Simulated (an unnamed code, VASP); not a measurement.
# CrTe (rocksalt prototype): VASP beside the unnamed code, part 2 of 2

Aim: how closely do two programs agree when they are given the same cell, functional and k mesh? The cell is invented: As first built, before any earlier steps moved the atoms or strained the cell (in the runner's words): rocksalt prototype, lattice guessed from radii. It may not be a known or stable phase. The cell is taken from a series of runs on this material, whose earlier steps may have relaxed, scaled, displaced or heated it; both programs get it as it stands.

VASP 6.6.1 and the unnamed code.

So far: Set-up; the unnamed code: relaxation of cell and atoms, PBE, DFT+U.

### Step 3. VASP: relaxation of cell and atoms, PBE, DFT+U

Level of this step: VASP Kohn-Sham DFT of a periodic cell, PBE, DFT+U (Cr d 2.27 eV), VASP PAW PBE potentials, recommended, spin-polarised from a ferromagnetic start (one magnetic atom a cell); plane waves and PAW (Cr_pv, Te); invented cell (VASP).

The same cell, functional, mesh and smearing now go to VASP, with its own data sets.

Lines of VASP's logs that name or quote its potential files are left out.

Input file INCAR:

```
PREC = Accurate ; ENCUT = 600
EDIFF = 1E-6 ; ISMEAR = -1
SIGMA = 0.05 ; LREAL = False
LASPH = True ; NELM = 150
ALGO = Normal ; ISIF = 3
LWAVE = False ; LCHARG = False
ISPIN = 2 ; MAGMOM = 3 0
LORBIT = 11 ; LMAXMIX = 4
LDAU = True ; LDAUTYPE = 2
LDAUL = 2 -1 ; LDAUU = 2.27 0
LDAUJ = 0 0 ; LDAUPRINT = 1
GGA = PE ; IBRION = 2
NSW = 60 ; EDIFFG = -0.01
```

Input file POSCAR:

```
CrTe
1.0
    0.0000000000      2.9197000000      2.9197000000
    2.9197000000      0.0000000000      2.9197000000
    2.9197000000      2.9197000000      0.0000000000
Cr Te
1 1
Direct
    0.0000000000      0.0000000000      0.0000000000
    0.5000000000      0.5000000000      0.5000000000
```

Input file KPOINTS:

```
regular mesh
0
Gamma
  7 7 7
```

The projector-augmented-wave data sets are Cr_pv and Te (PBE family, release 64).

The run is started by

```
$ mpirun -np 1 vasp_std > vasp.out
```

Numbers of over 12 decimals in the logs are rounded to 6 here.

Log:

```text
[banner, memory and clock lines left out]
POSCAR found type information on POSCAR CrTe
 POSCAR found :  2 types and       2 ions
 LDA part: xc-table for (Slater+PW92), standard interpolation
 POSCAR, INCAR and KPOINTS ok, starting setup
 FFT: planning ... GRIDC
 FFT: planning ... GRID_SOFT
 FFT: planning ... GRID
 WAVECAR not read
 entering main loop
N       E                     dE             d eps       ncg     rms          rms(c)
DAV:   1     0.129170024675E+03    0.12917E+03   -0.97610E+03  1216   0.120E+03
DAV:   2    -0.578415629851E+01   -0.13495E+03   -0.12946E+03  1221   0.298E+02
DAV:   3    -0.106845392163E+02   -0.49004E+01   -0.48374E+01  1641   0.629E+01
DAV:   4    -0.107627107302E+02   -0.78172E-01   -0.78158E-01  1479   0.743E+00
DAV:   5    -0.107642934715E+02   -0.15827E-02   -0.15827E-02  1827   0.837E-01    0.788E+00
DAV:   6    -0.116804587848E+02   -0.91617E+00   -0.83404E+00  1244   0.269E+01    0.895E+00
DAV:   7    -0.115312003958E+02    0.14926E+00   -0.11054E+00  1249   0.148E+01    0.341E+00
DAV:   8    -0.115413252660E+02   -0.10125E-01   -0.15357E-01  1376   0.357E+00    0.173E+00
DAV:   9    -0.115446649953E+02   -0.33397E-02   -0.11113E-02  1452   0.986E-01    0.647E-01
DAV:  10    -0.115454914037E+02   -0.82641E-03   -0.45842E-03  1434   0.646E-01    0.174E-01
DAV:  11    -0.115456764302E+02   -0.18503E-03   -0.66751E-04  1487   0.185E-01    0.768E-02
DAV:  12    -0.115457058905E+02   -0.29460E-04   -0.28865E-05  1496   0.445E-02    0.301E-02
DAV:  13    -0.115457121450E+02   -0.62546E-05   -0.96191E-06  1452   0.280E-02    0.130E-02
DAV:  14    -0.115457135030E+02   -0.13579E-05   -0.20742E-06  1364   0.130E-02    0.404E-03
DAV:  15    -0.115457134869E+02    0.16051E-07   -0.66121E-07  1006   0.671E-03
   1 F= -.11545713E+02 E0= -.11542381E+02  d E =-.115457E+02  mag=     4.0000
       N       E                     dE             d eps       ncg     rms          rms(c)
DAV:   1    -0.118006101367E+02   -0.25490E+00   -0.41902E+00  1263   0.260E+01    0.446E+00
DAV:   2    -0.115459698721E+02    0.25464E+00   -0.12478E+00  1334   0.144E+01    0.357E+00
DAV:   3    -0.115593252899E+02   -0.13355E-01   -0.72507E-02  1280   0.347E+00    0.827E-01
DAV:   4    -0.115530533741E+02    0.62719E-02   -0.21311E-02  1417   0.131E+00    0.463E-01
DAV:   5    -0.115513271162E+02    0.17263E-02   -0.49875E-03  1298   0.540E-01    0.225E-01
DAV:   6    -0.115511679824E+02    0.15913E-03   -0.56389E-04  1497   0.225E-01    0.159E-01
DAV:   7    -0.115511404603E+02    0.27522E-04   -0.10632E-04  1349   0.101E-01    0.592E-02
DAV:   8    -0.115511449070E+02   -0.44467E-05   -0.14035E-05  1583   0.352E-02    0.132E-02
DAV:   9    -0.115511442361E+02    0.67094E-06   -0.25604E-06  1338   0.166E-02
   2 F= -.11551144E+02 E0= -.11547951E+02  d E =-.543075E-02  mag=     4.0000
       N       E                     dE             d eps       ncg     rms          rms(c)
DAV:   1    -0.115591191855E+02   -0.79743E-02   -0.12864E-01  1263   0.465E+00    0.808E-01
DAV:   2    -0.115513628239E+02    0.77564E-02   -0.38385E-02  1288   0.266E+00    0.698E-01
DAV:   3    -0.115517496884E+02   -0.38686E-03   -0.22080E-03  1293   0.600E-01    0.155E-01
DAV:   4    -0.115514962454E+02    0.25344E-03   -0.73708E-04  1395   0.261E-01    0.822E-02
DAV:   5    -0.115514275694E+02    0.68676E-04   -0.20005E-04  1278   0.889E-02    0.412E-02
DAV:   6    -0.115514205181E+02    0.70513E-05   -0.28280E-05  1451   0.531E-02    0.297E-02
DAV:   7    -0.115514185955E+02    0.19227E-05   -0.55355E-06  1361   0.246E-02    0.112E-02
DAV:   8    -0.115514186880E+02   -0.92471E-07   -0.86901E-07   894   0.955E-03
   3 F= -.11551419E+02 E0= -.11548200E+02  d E =-.570520E-02  mag=     4.0000
[... lines that VASP prints between these steps are left out, but for these:]
 reached required accuracy - stopping structural energy minimisation
```

From OUTCAR (step 3):

```text
 ion  position               nearest neighbor table
   1  0.000  0.000  0.000-   2 2.92   2 2.92   2 2.92   2 2.92   2 2.92   2 2.92
   2  0.500  0.500  0.500-   1 2.92   1 2.92   1 2.92   1 2.92   1 2.92   1 2.92

The overall configuration has the point symmetry O_h .

----------------------------------------------------------------------------------------

  volume of cell :      49.7788

  direct lattice vectors                    reciprocal lattice vectors
     0.000000000  2.919700000  2.919700000    -0.171250471  0.171250471  0.171250471
     2.919700000  0.000000000  2.919700000     0.171250471 -0.171250471  0.171250471
     2.919700000  2.919700000  0.000000000     0.171250471  0.171250471 -0.171250471

 Following reciprocal coordinates:
            Coordinates               Weight
  0.000000  0.000000  0.000000      1.000000
  0.142857  0.000000  0.000000      8.000000
  0.285714  0.000000  0.000000      8.000000
  0.428571  0.000000  0.000000      8.000000
  0.142857  0.142857  0.000000      6.000000
  0.285714  0.142857  0.000000     24.000000
  0.428571  0.142857  0.000000     24.000000
 -0.428571  0.142857  0.000000     24.000000
 -0.285714  0.142857  0.000000     24.000000
 -0.142857  0.142857  0.000000     12.000000
  0.285714  0.285714  0.000000      6.000000
  0.428571  0.285714  0.000000     24.000000
 -0.428571  0.285714  0.000000     24.000000
 -0.285714  0.285714  0.000000     12.000000
  0.428571  0.428571  0.000000      6.000000
 -0.428571  0.428571  0.000000     12.000000
[...]
13      11.3372      0.00000
     14      13.2427      0.00000
     15      13.4446      0.00000

 k-point     9 :      -0.2857    0.1429    0.0000
  band No.  band energies     occupation
      1     -33.1149      1.00000
      2     -33.1120      1.00000
      3     -33.1108      1.00000
      4      -4.6057      1.00000
      5       2.5524      1.00000
      6       4.5265      1.00000
      7       5.1197      1.00000
      8       9.6394      0.00000
      9       9.9441      0.00000
     10      10.3145      0.00000
     11      10.5764      0.00000
     12      11.6165      0.00000
     13      11.7821      0.00000
     14      13.1803      0.00000
     15      13.8237      0.00000

 k-point    10 :      -0.1429    0.1429    0.0000
  band No.  band energies     occupation
      1     -33.1129      1.00000
      2     -33.1115      1.00000
      3     -33.1106      1.00000
      4      -5.0905      1.00000
      5       3.9485      1.00000
      6       5.2091      1.00000
      7       5.5897      1.00000
      8       9.4826      0.00000
      9       9.5357      0.00000
     10       9.7589      0.00000
     11      10.0051      0.00000
     12      10.7452      0.00000
     13      12.4458      0.00000
     14      14.1420      0.00000
     15      14.4222      0.00000

 k-point    11 :       0.2857    0.2857    0.0000
  band No.  band energies     occupation
      1     -33.1137      1.00000
      2     -33.1120      1.00000
      3     -33.1120      1.00000
      4      -4.7208      1.00000
      5       3.1857      1.00000
      6       5.0584      1.00000
      7       5.0584      1.00000
      8       8.1844      0.00000
      9       9.5094      0.00000
     10       9.9274      0.00000
     11      10.6770      0.00000
     12      10.6770      0.00000
     13      11.4087      0.00000
     14      14.3929      0.00000
     15      15.6856      0.00000

------------------------ aborting loop because EDIFF is reached ----------------------------------------

  FORCE on cell =-STRESS in cart. coord.  units (eV):
  Direction    XX          YY          ZZ          XY          YZ          ZX
  --------------------------------------------------------------------------------------
  augment    63.88430    63.88430    63.88430    -0.00000    -0.00000    -0.00000
  -------------------------------------------------------------------------------------
  Total        0.0089615      0.0089615      0.0089615      0.0000000     -0.0000000      0.0000000
  in kB        0.2960376      0.2960376      0.2960376      0.0000000     -0.0000000      0.0000000
  external PRESSURE =       0.2960376 kB  Pullay stress =       0.0000000 kB

 VOLUME and BASIS-vectors are now :
 -----------------------------------------------------------------------------
  energy-cutoff  :      600.00
  volume of cell :       48.50
      direct lattice vectors                 reciprocal lattice vectors
    -0.000000000  2.894487712  2.894487712    -0.172742139  0.172742139  0.172742139
     2.894487712  0.000000000  2.894487712     0.172742139 -0.172742139  0.172742139
     2.894487712  2.894487712  0.000000000     0.172742139  0.172742139 -0.172742139

 POSITION                                       TOTAL-FORCE (eV/Angst)
 -----------------------------------------------------------------------------------
      0.00000      0.00000      0.00000        -0.000000     -0.000000     -0.000000
      2.89449      2.89449      2.89449         0.000000      0.000000      0.000000
 -----------------------------------------------------------------------------------
    total drift:                               -0.000000      0.000000      0.000000

  FREE ENERGIE OF THE ION-ELECTRON SYSTEM (eV)
  ---------------------------------------------------
  free  energy   TOTEN  =       -11.5514186880 eV

  energy  without entropy=      -11.5449807939  energy(sigma->0) =      -11.54819974

 reached required accuracy - stopping structural energy minimisation

 total charge
# of ion       s       p       d       tot
------------------------------------------
    1        0.215   6.131   4.167  10.513
    2        1.353   2.051   0.034   3.438
--------------------------------------------------
tot          1.569   8.182   4.200  13.951

 magnetization (x)
# of ion       s       p       d       tot
------------------------------------------
    1        0.069   0.027   3.816   3.912
    2       -0.001  -0.223   0.021  -0.204
--------------------------------------------------
tot          0.067  -0.197   3.837   3.708

[... 9 further parts left out ...]
```

A U on the itinerant d states of such a compound is hard to justify; it moves the bands at the Fermi level and favours large moments.

### Step 4. Side by side

Known differences besides the potentials themselves: U acts on the PAW sphere in VASP and on atomic orbitals in the unnamed code, so only states and trends compare; the data sets hold 30 valence electrons in the unnamed code (on its default PAW (the set named soft_2) files) and 18 in VASP; the cutoff is 420 eV in the unnamed code and 600 eV in VASP; site moments are counted in spheres of each program's own size. Total energies have different zeros and are not compared.

The two programs side by side:

| quantity | unnamed code | VASP | difference |
| --- | --- | --- | --- |
| volume (Å³) | 48.94 | 48.50 | +0.90 % |
| edge a after relaxation, in the typed setting (Å) | 4.106 | 4.093 | +0.30 % |
| total moment (μB) | 4.00 | 4.00 | 0.00 |
| moment on Cr1 (μB) | 3.96 | 3.91 | +0.05 |
| moment on Te2 (μB) | -0.25 | -0.20 | -0.04 |

### Step 5. Summary of results

| Quantity | Value |
| --- | --- |
| difference in volume (relaxation of cell and atoms, PBE, DFT+U) | 0.90 % |

What this shows: The difference in volume is 0.90 % (relaxation of cell and atoms, PBE, DFT+U). The data sets hold unlike numbers of valence electrons (30 in the unnamed code and 18 in VASP), so part of the differences may come from the potentials. How closely two codes agree says nothing of how well the functional describes the real material.

[Lines on the potential files, build, host, timing and source positions are cut from VASP's logs without a mark.]

[Logs are printed without paths, hosts, clocks, repeated set-up lines and the standing remarks that a program may print on its own settings, such as how far it seeks lower states.]

[Hosts, paths, dates, database ids (printed as entryN), source tags and the programs' standing remarks are cut or masked in the printed files.]

[VASP runs that did not converge can be left out without a line of their own.]
